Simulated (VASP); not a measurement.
# Si25O48 (a cell with a defect) in VASP: notebook

Si25O48 (a cell with a defect) is run at these levels: PBEsol; tasks: single point.

All numbers are computed with VASP 6.6.1; they aren't measurements. Logs are shortened: lines on timing, memory, paths and dates and some standing lists are left out, and cuts for length are marked.

## 1. The cell of the first run

The cell holds a defect, 73 atoms: a = 9.902 Å, b = 9.902 Å, c = 10.886 Å, α = 90.00°, β = 90.00°, γ = 120.00°.

## 2. Single point, PBEsol

Input file INCAR:

```
PREC = Accurate
ENCUT = 520
EDIFF = 1E-6
ISMEAR = -1
SIGMA = 0.05
LREAL = Auto
LASPH = T
NELM = 80
ALGO = Normal
ISIF = 2
LWAVE = F
LCHARG = T
GGA = PS
LELF = T
LVHAR = T
NBANDS = 236
NELECT = 386.0
ISYM = 0
```

Input file KPOINTS:

```
Automatic mesh
0
Gamma
  1 1 1
  0.25 0.25 0.25
```

Input file POSCAR:

```
Si25O48
1.0
    9.9016390000      0.0000000000      0.0000000000
   -4.9508190000      8.5750710000      0.0000000000
    0.0000000000      0.0000000000     10.8858800000
Si O
25 48
Direct
    0.2231890000      0.9751250000      0.1547490000
    0.2408340000      0.9924990000      0.6795830000
    0.2547240000      0.4935330000      0.1811010000
    0.2461590000      0.4992340000      0.6586290000
    0.7298190000      0.9952040000      0.1458170000
    0.7460420000      0.0175590000      0.6784790000
    0.7220840000      0.4891380000      0.1717550000
    0.7358490000      0.5148940000      0.6661800000
    0.9731670000      0.2283890000      0.3340350000
    0.0140940000      0.2491410000      0.8382440000
    0.9871510000      0.7315880000      0.3324470000
    0.0042230000      0.7173850000      0.8464700000
    0.4745240000      0.2037890000      0.3251870000
    0.5135600000      0.2518110000      0.8274880000
    0.5091210000      0.7629490000      0.3289350000
    0.5117610000      0.7321120000      0.8264050000
    0.2755490000      0.2610260000      0.0047900000
    0.2121840000      0.2198920000      0.5050550000
    0.2671840000      0.7422760000      0.0021530000
    0.2553910000      0.7636750000      0.4924460000
    0.7774220000      0.2765750000      0.9906860000
    0.7454340000      0.2669030000      0.5046740000
    0.7622170000      0.7477230000      0.0003260000
    0.7854360000      0.7990570000      0.5071760000
    0.4810920000      0.4791090000      0.4343170000
    0.2058970000      0.1180310000      0.1022030000
    0.1947450000      0.1172750000      0.6208660000
    0.2341580000      0.6316820000      0.1233090000
    0.2177240000      0.6252880000      0.5899890000
    0.7000320000      0.1198260000      0.0742630000
    0.7154370000      0.1489840000      0.6171740000
    0.6841420000      0.6129960000      0.1060070000
    0.7187930000      0.6580670000      0.6076330000
    0.3532090000      0.0409720000      0.2658010000
    0.3907190000      0.0857040000      0.7664730000
    0.3923110000      0.5704530000      0.2960280000
    0.3883720000      0.5733850000      0.7534870000
    0.8494960000      0.0783710000      0.2587070000
    0.8691510000      0.0864910000      0.7908520000
    0.8382770000      0.5693380000      0.2875380000
    0.8713680000      0.5726520000      0.7684890000
    0.3645890000      0.2626500000      0.4105850000
    0.4368260000      0.2900580000      0.9442670000
    0.4175360000      0.8138580000      0.4213830000
    0.4249480000      0.7705710000      0.9353640000
    0.8934590000      0.2993590000      0.4214530000
    0.9504550000      0.3221970000      0.9415820000
    0.9359300000      0.8158160000      0.4365510000
    0.9261310000      0.7655130000      0.9560040000
    0.0646290000      0.1658020000      0.4211290000
    0.1488010000      0.2233080000      0.8973930000
    0.1152970000      0.6966170000      0.3938200000
    0.1243390000      0.6667730000      0.9036110000
    0.5895810000      0.1873120000      0.4180360000
    0.6643290000      0.2441880000      0.8740360000
    0.6484360000      0.7582080000      0.4035710000
    0.6441780000      0.7007020000      0.8840340000
    0.0974020000      0.3655550000      0.2464670000
    0.0881530000      0.3614150000      0.7166820000
    0.0597470000      0.8461380000      0.2148200000
    0.0927650000      0.8648440000      0.7543480000
    0.5578170000      0.3499360000      0.2319240000
    0.5675200000      0.3882460000      0.7233340000
    0.5639970000      0.8630480000      0.2054740000
    0.5829740000      0.8736080000      0.7274550000
    0.3154000000      0.4188720000      0.0797530000
    0.2970580000      0.4111300000      0.5430620000
    0.2865370000      0.9062480000      0.0493390000
    0.2803700000      0.9175760000      0.5627690000
    0.7947560000      0.4190450000      0.0755140000
    0.7767920000      0.4341630000      0.5533920000
    0.7970180000      0.9133620000      0.0565480000
    0.8219280000      0.9581300000      0.5737270000
```

Potentials or basis: VASP PAW PBE potentials, release 64 (Si, O).

Launch:

```
> cat potpaw_PBE.64/Si/POTCAR potpaw_PBE.64/O/POTCAR > POTCAR
> mpirun -np 1 vasp_std > vasp.out
```

OUTCAR:

```text
PREC = Accurate
   ENCUT = 520
   EDIFF = 1E-6
   ISMEAR = -1
   LREAL = Auto
   LASPH = T
   NELM = 80
   ISIF = 2
   GGA = PS
   NELECT = 386.0
   ISYM = 0

 ion  position               nearest neighbor table
   1  0.223  0.975  0.155-  26 1.61  68 1.61  60 1.62  34 1.64  13 3.02  19 3.04  11 3.06  17 3.08

   2  0.241  0.992  0.680-  61 1.60  35 1.61  69 1.62  27 1.65  18 3.07  14 3.09  20 3.10  12 3.13

   3  0.255  0.494  0.181-  58 1.60  66 1.60  28 1.61  36 1.72  15 3.05  17 3.08  19 3.09
   4  0.246  0.499  0.659-  29 1.60  37 1.60  59 1.60  67 1.74  16 3.08  10 3.09  18 3.10  20 3.15

   5  0.730  0.995  0.146-  30 1.61  72 1.61  38 1.62  64 1.64  15 3.00  23 3.07  21 3.09   9 3.13

   6  0.746  0.018  0.678-  39 1.62  65 1.62  31 1.62  73 1.63  24 3.03  10 3.04  16 3.07  22 3.11

   7  0.722  0.489  0.172-  70 1.61  32 1.62  40 1.62  62 1.65  23 3.03  11 3.07  21 3.13  13 3.14

   8  0.736  0.515  0.666-  41 1.61  71 1.62  63 1.63  33 1.64  14 3.00  22 3.06  12 3.10  24 3.13

   9  0.973  0.228  0.334-  38 1.60  46 1.61  58 1.61  50 1.63  18 3.05  22 3.09   5 3.13
  10  0.014  0.249  0.838-  51 1.61  39 1.62  47 1.63  59 1.65  21 2.99   6 3.04   4 3.09  17 3.11

  11  0.987  0.732  0.332-  52 1.62  40 1.62  60 1.62  48 1.63  20 3.06   1 3.06  24 3.06   7 3.07
[... 52 lines left out ...]
  51  0.149  0.223  0.897-  10 1.61  17 1.62
  52  0.115  0.697  0.394-  20 1.61  11 1.62
  53  0.124  0.667  0.904-  12 1.63  19 1.63
  54  0.590  0.187  0.418-  13 1.59  22 1.64
  55  0.664  0.244  0.874-  14 1.61  21 1.62
  56  0.648  0.758  0.404-  15 1.62  24 1.65  25 2.43
  57  0.644  0.701  0.884-  16 1.62  23 1.63
  58  0.097  0.366  0.246-   3 1.60   9 1.61
  59  0.088  0.361  0.717-   4 1.60  10 1.65
  60  0.060  0.846  0.215-   1 1.62  11 1.62
  61  0.093  0.865  0.754-   2 1.60  12 1.62
  62  0.558  0.350  0.232-  13 1.62   7 1.65
  63  0.568  0.388  0.723-   8 1.63  14 1.64
  64  0.564  0.863  0.205-  15 1.60   5 1.64
  65  0.583  0.874  0.727-   6 1.62  16 1.62
  66  0.315  0.419  0.080-   3 1.60  17 1.63
  67  0.297  0.411  0.543-  18 1.69   4 1.74  25 1.99
  68  0.287  0.906  0.049-   1 1.61  19 1.62
  69  0.280  0.918  0.563-  20 1.61   2 1.62
  70  0.795  0.419  0.076-   7 1.61  21 1.62
  71  0.777  0.434  0.553-  22 1.61   8 1.62
  72  0.797  0.913  0.057-   5 1.61  23 1.62
  73  0.822  0.958  0.574-  24 1.60   6 1.63

IMPORTANT INFORMATION: All symmetrisations will be switched off!
NOSYMM: (Re-)initialisation of all symmetry stuff for point group C_1.

----------------------------------------------------------------------------------------

                                     Primitive cell

  volume of cell :     924.2902

  direct lattice vectors                    reciprocal lattice vectors
     9.901639000  0.000000000  0.000000000     0.100993381  0.058308549  0.000000000
    -4.950819000  8.575071000  0.000000000     0.000000000  0.116617110  0.000000000
     0.000000000  0.000000000 10.885880000     0.000000000  0.000000000  0.091862119

  length of vectors
     9.901639000  9.901638825 10.885880000     0.116617108  0.116617110  0.091862119

  position of ions in fractional coordinates (direct lattice)
     0.223189000  0.975125000  0.154749000
     0.240834000  0.992499000  0.679583000
     0.254724000  0.493533000  0.181101000
     0.246159000  0.499234000  0.658629000
     0.729819000  0.995204000  0.145817000
     0.746042000  0.017559000  0.678479000
[... 65 lines left out ...]
     0.797018000  0.913362000  0.056548000
     0.821928000  0.958130000  0.573727000

  ion indices of the primitive-cell ions
   primitive index   ion index
                 1           1
                 2           2
                 3           3
                 4           4
                 5           5
                 6           6
[... 65 lines left out ...]
                72          72
                73          73

----------------------------------------------------------------------------------------

 KPOINTS: Automatic mesh

Automatic generation of k-mesh.
 Grid dimensions read from file:
 generate k-points for:    1    1    1

 Generating k-lattice:

  Cartesian coordinates                     Fractional coordinates (reciprocal lattice)
     0.100993381  0.058308549  0.000000000     1.000000000 -0.000000000  0.000000000
     0.000000000  0.116617110  0.000000000     0.000000000  1.000000000  0.000000000
     0.000000000  0.000000000  0.091862119     0.000000000  0.000000000  1.000000000

  Length of vectors
     0.116617108  0.116617110  0.091862119

  Shift w.r.t. Gamma in fractional coordinates (k-lattice)
     0.250000000  0.250000000  0.250000000

 Subroutine IBZKPT returns following result:
 ===========================================

 Found      6 irreducible k-points:

 Following reciprocal coordinates:
            Coordinates               Weight
  0.250000  0.250000  0.250000      2.000000
 -0.250000  0.500000  0.250000      2.000000
  0.500000  0.250000  0.250000      2.000000
 -0.250000 -0.250000  0.250000      2.000000
  0.250000  0.500000  0.250000      2.000000
  0.500000 -0.250000  0.250000      2.000000
   k-points           NKPTS =      6   k-points in BZ     NKDIM =      6   number of bands    NBANDS=    236
   number of dos      NEDOS =    301   number of ions     NIONS =     73
   total plane-waves  NPLWV = 537600
   dimension x,y,z NGX =    80 NGY =   80 NGZ =   84
   dimension x,y,z NGXF=   160 NGYF=  160 NGZF=  168
   ions per type =              25  48
   NGX,Y,Z   is equivalent  to a cutoff of  13.43, 13.43, 12.83 a.u.
   NGXF,Y,Z  is equivalent  to a cutoff of  26.86, 26.86, 25.66 a.u.
 SYSTEM =  unknown system
   PREC   = accura    normal or accurate (medium, high low for compatibility)
   ISTART =      0    job   : 0-new  1-cont  2-samecut
   ICHARG =      2    charge: 1-file 2-atom 10-const
   ISPIN  =      1    spin polarized calculation?
   LNONCOLLINEAR =      F non collinear calculations
   LSORBIT =      F    spin-orbit coupling
   LASPH  =      T    aspherical Exc in radial PAW
   ENCUT  =  520.0 eV  38.22 Ry    6.18 a.u.  18.41 18.41 20.24*2*pi/ulx,y,z
   NELM   =     80;   NELMIN=  2; NELMDL= -5     # of ELM steps
   EDIFF  = 0.1E-05   stopping-criterion for ELM
   LREAL  =      T    real-space projection
   EDIFFG = 0.1E-04   stopping-criterion for IOM
   NSW    =      0    number of steps for IOM
   IBRION =     -1    ionic relax: 0-MD 1-quasi-New 2-CG
   NFREE  =      0    steps in history (QN), initial steepest desc. (CG)
   ISIF   =      2    stress and relaxation
   ISYM   =      0    0-nonsym 1-usesym 2-fastsym
   POTIM  = 0.5000    time-step for ionic-motion
   TEBEG  =    0.0;   TEEND  =   0.0 temperature during run
   PSTRESS=    0.0 pullay stress
   NELECT =     386.0000    total number of electrons
   NUPDOWN=      -1.0000    fix difference up-down
   EMIN   =  10.00;   EMAX   =-10.00  energy-range for DOS
   EFERMI =   0.00;   METHOD = LEGACY
   ISMEAR =    -1;   SIGMA  =   0.05  broadening in eV -4-tet -1-fermi 0-gaus
   EFERMI_NEDOS =   21; number of points for ismear=-14 and -15
   IALGO  =     38    algorithm
   IMIX   =      4    mixing-type and parameters
     AMIX     =   0.40;   BMIX     =  1.00
     AMIX_MAG =   1.60;   BMIX_MAG =  1.00
  volume/ion in A,a.u.               =      12.66        85.44
  Fermi-wavevector in a.u.,A,eV,Ry     =   1.223680  2.312420 20.373261  1.497392
  Thomas-Fermi vector in A             =   2.358782
   LORBIT       =      0    0 simple, 1 ext, 2 COOP (PROOUT), +10 PAW based schemes
   GGA     = PS    functional components
   LHFCALC =     F    Hartree Fock is set to
   AEXX    =    0.0000 exact exchange contribution
   IVDW    =     0    specifies the selected vdW correction
   LEPSILON=     F    determine dielectric tensor
   LRPA    =     F    only Hartree local field effects (RPA)
 non-spin polarized calculation
  energy-cutoff  :      520.00
  volume of cell :      924.29
 maximum number of plane-waves:     24895
 NGX is ok and might be reduce to    80
   NGX = 37   NGY = 37   NGZ = 41

 number of electron     385.9999991 magnetization

 Free energy of the ion-electron system (eV)
  ---------------------------------------------------
  ext. energy  EPLUGINS =         0.00000000
  ---------------------------------------------------
  free energy    TOTEN  =      -602.43213733 eV

  energy without entropy =     -602.43213733  energy(sigma->0) =     -602.43213733

 E-fermi :   3.1844     XC(G=0):  -9.4052

 val. band max:        1.9911640313   @ k =   0.2500   0.5000   0.2500
 cond. band min:       6.1918598422   @ k =  -0.2500   0.5000   0.2500
 fundamental gap:      4.2006958109
 Fermi energy:         3.1843989162

 k-point     1 :       0.2500    0.2500    0.2500
  band No.  band energies     occupation
      1     -19.2468      2.00000
      2     -18.2350      2.00000
      3     -18.1578      2.00000
      4     -17.9109      2.00000
      5     -17.7396      2.00000
      6     -17.6976      2.00000
[... 1237 lines left out ...]
    204       9.4125      0.00000
    205       9.5039      0.00000
 [bands above 205 left out]

------------------------ aborting loop because EDIFF is reached ----------------------------------------

  FORCE on cell =-STRESS in cart. coord.  units (eV):
  Direction    XX          YY          ZZ          XY          YZ          ZX
  --------------------------------------------------------------------------------------
  -------------------------------------------------------------------------------------
  Total       -9.4341518     -5.6831688    -13.3709753      0.5547021      2.6507504     -0.1689731
  in kB      -16.3532881     -9.8512827    -23.1774319      0.9615282      4.5948471     -0.2929003
  external PRESSURE =     -16.4606676 kB  Pullay stress =       0.0000000 kB

 VOLUME and BASIS-vectors are now :
 -----------------------------------------------------------------------------
  energy-cutoff  :      520.00
  volume of cell :      924.29
      direct lattice vectors                 reciprocal lattice vectors
     9.901639000  0.000000000  0.000000000     0.100993381  0.058308549  0.000000000
    -4.950819000  8.575071000  0.000000000     0.000000000  0.116617110  0.000000000
     0.000000000  0.000000000 10.885880000     0.000000000  0.000000000  0.091862119

 POSITION                                       TOTAL-FORCE (eV/Angst)
 -----------------------------------------------------------------------------------
     -2.61773      8.36177      1.68458        -0.009390     -0.006776      0.009830
     -2.52903      8.51075      7.39786        -0.026667      0.023642     -0.009821
      0.07879      4.23208      1.97144         0.013451      0.029007      0.059297
     -0.03424      4.28097      7.16976         0.019011     -0.033227     -0.055150
      2.29933      8.53394      1.58735        -0.020522     -0.016800      0.009185
      7.30011      0.15057      7.38584        -0.020691      0.009431      0.000111
[... 65 lines left out ...]
      3.36989      7.83214      0.61557         0.011992      0.007765     -0.014515
      3.39491      8.21603      6.24552        -0.004275      0.044152      0.002477
 -----------------------------------------------------------------------------------
    total drift:                               -0.006442      0.012972     -0.030167

  FREE ENERGIE OF THE ION-ELECTRON SYSTEM (eV)
  ---------------------------------------------------
  free  energy   TOTEN  =      -602.4321373254 eV

  energy  without entropy=     -602.4321373253  energy(sigma->0) =     -602.43213733
```

It took 50 min on 1 thread of Intel Xeon Platinum 8375C at 2.90GHz (Ice Lake), shared host; peak memory 1.5 GiB.

What came out:

- Free energy: -602.4321 eV
- Largest force: 0.072 eV/Å

Forces on the atoms (eV/Å):
```
Si  -0.009 -0.007  0.010
Si  -0.027  0.024 -0.010
Si   0.013  0.029  0.059
Si   0.019 -0.033 -0.055
Si  -0.021 -0.017  0.009
Si  -0.021  0.009  0.000
Si  -0.034 -0.028  0.024
Si  -0.031  0.033 -0.022
Si   0.026 -0.008  0.001
Si   0.017 -0.005 -0.014
Si  -0.012 -0.025  0.008
Si   0.007 -0.009 -0.007
Si  -0.027  0.006  0.044
Si  -0.004 -0.020 -0.016
Si   0.001 -0.032 -0.004
Si   0.002 -0.026 -0.015
Si   0.008  0.022  0.016
Si   0.016  0.014 -0.008
Si   0.034  0.005  0.027
Si   0.009  0.007 -0.001
Si   0.000  0.016  0.005
Si  -0.012  0.012 -0.007
Si  -0.005  0.009  0.014
Si  -0.007 -0.007 -0.020
Si   0.019  0.031  0.002
O   -0.020  0.016  0.005
O    0.025 -0.034  0.059
O   -0.027  0.035 -0.012
O   -0.013  0.014  0.000
O   -0.021  0.020 -0.005
O   -0.012  0.002  0.014
O   -0.034  0.023 -0.003
O   -0.004 -0.002  0.019
O   -0.011 -0.054 -0.015
O    0.021 -0.001  0.012
O   -0.005 -0.040 -0.007
O    0.024 -0.002  0.016
O   -0.009 -0.023 -0.003
O    0.008 -0.023  0.023
O    0.016 -0.005  0.017
O    0.012 -0.018  0.015
O    0.024 -0.025 -0.023
O    0.021  0.002  0.005
O   -0.012  0.013  0.024
O    0.007  0.003  0.009
O   -0.004  0.008  0.005
O    0.018  0.022  0.020
O    0.036  0.010 -0.006
O    0.024  0.002  0.014
O   -0.044 -0.016 -0.045
O    0.013 -0.006 -0.008
O    0.010 -0.012 -0.012
O    0.015 -0.027 -0.015
O    0.018 -0.007  0.020
O    0.027  0.001 -0.008
O    0.039  0.007  0.023
O    0.029 -0.013 -0.009
O   -0.005 -0.008  0.005
O   -0.022 -0.022 -0.002
O   -0.019  0.002 -0.017
O   -0.014 -0.016  0.012
O   -0.010  0.021 -0.019
O   -0.039 -0.006 -0.011
O   -0.012  0.019 -0.055
O   -0.019  0.002 -0.015
O    0.018 -0.006 -0.025
O   -0.021  0.044  0.026
O    0.002  0.016 -0.023
O   -0.006  0.014 -0.007
O    0.010  0.003 -0.016
O   -0.001  0.015 -0.009
O    0.012  0.008 -0.015
O   -0.004  0.044  0.002
```

Caveat: the k points lie up to 0.73 Å⁻¹ apart; the cell carries a net charge on a neutralising background, which shifts energy and pressure; the cell is charged against a uniform background, so pressure and absolute levels hang on convention; the PAW data sets were made with another functional, which shifts forces and pressure a little.

(Continued in part 2 of 3.)
